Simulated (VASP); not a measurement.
Level of theory: LDA (Ceperley-Alder, Perdew-Zunger), VASP's LDA PAW potentials (set 64) (plane waves; VASP).

VASP ran on this input.

### KPOINTS
```
Automatic mesh
0
Gamma
8 8 8
0 0 0
```

File POSCAR:
```
AgCl
1.0
  0.0000000000   2.6746618795   2.6746618795
  2.6746618795   0.0000000000   2.6746618795
  2.6746618795   2.6746618795   0.0000000000
Ag Cl
1 1
Direct
  1.0000000000   1.0000000000   1.0000000000
  0.5000000000   0.5000000000   0.5000000000
```

INCAR:
```
! general
SYSTEM  = AgCl
PREC    = Accurate
ENCUT   = 400   ! plane-wave cut-off (eV)
LREAL   = F   ! projection in real space or not
LASPH   = T   ! aspherical one-centre terms

! electronic loop
EDIFF   = 1E-8
NELM    = 100
ALGO    = Normal   ! blocked Davidson
LMAXMIX = 4

! smearing
ISMEAR  = 0
SIGMA   = 0.05   ! width (eV)

! ions
IBRION  = 1   ! quasi-Newton
NSW     = 30
ISIF    = 2   ! forces and stress, cell fixed
EDIFFG  = -0.001   ! ionic stop

! output
LWAVE   = F
LCHARG  = F
```

POTCAR, in this order: Ag Cl (LDA.64 set). Program: vasp_std.

Output

File OUTCAR:
```
 ion  position               nearest neighbor table
   1  0.000  0.000  0.000-   2 2.67   2 2.67   2 2.67   2 2.67   2 2.67   2 2.67
   2  0.500  0.500  0.500-   1 2.67   1 2.67   1 2.67   1 2.67   1 2.67   1 2.67
  LATTYP: Found a face centered cubic cell.
 ALAT       =     5.3493237590
 Subroutine PRICEL returns:
 Original cell was already a primitive cell.
 Subroutine GETGRP returns: Found 48 space group operations
The static configuration has the point symmetry O_h .
The dynamic configuration has the point symmetry O_h .
 Subroutine INISYM returns: Found 48 space group operations
 Subroutine IBZKPT returns following result:
 Found     29 irreducible k-points:

 Following reciprocal coordinates:
            Coordinates               Weight
  0.000000  0.000000  0.000000      1.000000
  0.125000  0.000000  0.000000      8.000000
  0.250000  0.000000  0.000000      8.000000
  0.375000  0.000000  0.000000      8.000000
  0.500000  0.000000  0.000000      4.000000
  0.125000  0.125000  0.000000      6.000000
  0.250000  0.125000  0.000000     24.000000
  0.375000  0.125000  0.000000     24.000000
  0.500000  0.125000  0.000000     24.000000
 -0.375000  0.125000  0.000000     24.000000
 -0.250000  0.125000  0.000000     24.000000
 -0.125000  0.125000  0.000000     12.000000
  0.250000  0.250000  0.000000      6.000000
  0.375000  0.250000  0.000000     24.000000
  0.500000  0.250000  0.000000     24.000000
 -0.375000  0.250000  0.000000     24.000000
 -0.250000  0.250000  0.000000     12.000000
  0.375000  0.375000  0.000000      6.000000
  0.500000  0.375000  0.000000     24.000000
 -0.375000  0.375000  0.000000     12.000000
  0.500000  0.500000  0.000000      3.000000
  0.375000  0.250000  0.125000     24.000000
  0.500000  0.250000  0.125000     48.000000
 -0.375000  0.250000  0.125000     24.000000
  0.500000  0.375000  0.125000     24.000000
 -0.375000  0.375000  0.125000     48.000000
 -0.250000  0.375000  0.125000     24.000000
 -0.375000  0.500000  0.125000     12.000000
 -0.250000  0.500000  0.250000      6.000000
   k-points           NKPTS =     29   k-points in BZ     NKDIM =     29   number of bands    NBANDS=     13
   number of dos      NEDOS =    301   number of ions     NIONS =      2
   total plane-waves  NPLWV =  21952
   dimension x,y,z NGX =    28 NGY =   28 NGZ =   28
   dimension x,y,z NGXF=    56 NGYF=   56 NGZF=   56
   ions per type =               1   1
   PREC   = accura    normal or accurate (medium, high low for compatibility)
   ISTART =      0    job   : 0-new  1-cont  2-samecut
   ICHARG =      2    charge: 1-file 2-atom 10-const
   ISPIN  =      1    spin polarized calculation?
   LNONCOLLINEAR =      F non collinear calculations
   LSORBIT =      F    spin-orbit coupling
   INIWAV =      1    electr: 0-lowe 1-rand  2-diag
   ENCUT  =  400.0 eV  29.40 Ry    5.42 a.u.   6.17  6.17  6.17*2*pi/ulx,y,z
   NELM   =    100;   NELMIN=  2; NELMDL= -5     # of ELM steps
   EDIFF  = 0.1E-07   stopping-criterion for ELM
   LREAL  =      F    real-space projection
   NLSPLINE    = F    spline interpolate recip. space projectors
   LMAXMIX     =    4 max onsite mixed and CHGCAR
   VOSKOWN=      0    Vosko Wilk Nusair interpolation
   EDIFFG = -.1E-02   stopping-criterion for IOM
   NSW    =     30    number of steps for IOM
   NBLOCK =      1;   KBLOCK =     30    inner block; outer block
   IBRION =      1    ionic relax: 0-MD 1-quasi-New 2-CG
   NFREE  =      0    steps in history (QN), initial steepest desc. (CG)
   ISIF   =      2    stress and relaxation
   ISYM   =      2    0-nonsym 1-usesym 2-fastsym
   TEIN   =    0.0    initial temperature
   TEBEG  =    0.0;   TEEND  =   0.0 temperature during run
   SMASS  =  -3.00    Nose mass-parameter (am)
...
```

OSZICAR:
```
       N       E                     dE             d eps       ncg     rms          rms(c)
DAV:   1     0.841757124322E+02    0.84176E+02   -0.76886E+03   794   0.101E+03
DAV:   2    -0.394248037978E+01   -0.88118E+02   -0.82831E+02   904   0.230E+02
DAV:   3    -0.692695336166E+01   -0.29845E+01   -0.29762E+01   884   0.460E+01
DAV:   4    -0.694810439912E+01   -0.21151E-01   -0.21149E-01   849   0.433E+00
DAV:   5    -0.694838624542E+01   -0.28185E-03   -0.28184E-03   889   0.492E-01    0.895E+00
DAV:   6    -0.680168001303E+01    0.14671E+00   -0.32313E-01   817   0.832E+00    0.584E+00
DAV:   7    -0.679504360216E+01    0.66364E-02   -0.72280E-02   764   0.219E+00    0.220E+00
DAV:   8    -0.679277055874E+01    0.22730E-02   -0.39418E-03   794   0.711E-01    0.273E-01
DAV:   9    -0.679268577350E+01    0.84785E-04   -0.48171E-04   879   0.288E-01    0.330E-02
DAV:  10    -0.679269004127E+01   -0.42678E-05   -0.12390E-05   802   0.412E-02    0.140E-02
DAV:  11    -0.679269111946E+01   -0.10782E-05   -0.14870E-06   814   0.117E-02    0.420E-03
DAV:  12    -0.679269102124E+01    0.98222E-07   -0.16736E-07   794   0.433E-03    0.192E-03
DAV:  13    -0.679269101893E+01    0.23128E-08   -0.52002E-08   809   0.173E-03
   1 F= -.67926910E+01 E0= -.67926910E+01  d E =-.679269E+01
```

**OUTCAR**
```
------------------------ aborting loop because EDIFF is reached ----------------------------------------
  FORCE on cell =-STRESS in cart. coord.  units (eV):
  Direction    XX          YY          ZZ          XY          YZ          ZX
  --------------------------------------------------------------------------------------
  Total        0.0039350      0.0039350      0.0039350      0.0000000      0.0000000     -0.0000000
  in kB        0.1647482      0.1647482      0.1647482      0.0000000      0.0000000     -0.0000000
  external PRESSURE =       0.1647482 kB  Pullay stress =       0.0000000 kB
  volume of cell :       38.27
      direct lattice vectors                 reciprocal lattice vectors
     0.000000000  2.674661879  2.674661879    -0.186939517  0.186939517  0.186939517
     2.674661879  0.000000000  2.674661879     0.186939517 -0.186939517  0.186939517
     2.674661879  2.674661879  0.000000000     0.186939517  0.186939517 -0.186939517
  FREE ENERGIE OF THE ION-ELECTRON SYSTEM (eV)
  ---------------------------------------------------
  free  energy   TOTEN  =        -6.7926910189 eV

  energy  without entropy=       -6.7926910189  energy(sigma->0) =       -6.79269102

 reached required accuracy - stopping structural energy minimisation
```
(Selected blocks of OUTCAR.)

The compound is AgCl in the rock salt structure. It was relaxed first, which changed the volume by -10 %. The start is the result of an earlier pass.
